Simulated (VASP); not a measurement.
Computed with PBE GGA, VASP's PBE PAW potentials (set 64) (plane waves; VASP 6.6.1).

Gaps are without spin-orbit coupling.

The volume per atom is 12.40 Å^3/atom and the band gap (over mesh and band path) is 0.72 eV. The smallest direct gap (over mesh and band path) is 0.72 eV and the Hill bulk modulus is 129 GPa. The Hill shear modulus is 41.5 GPa.

### Question
Which relaxed crystal gives these values?
(A) BAs, F-43m (216)
(B) Bi2Te3, R-3m (166)
(C) ZnO, P6_3mc (186)
(D) CsBr, Pm-3m (221)

### Answer
C, ZnO, P6_3mc (186)
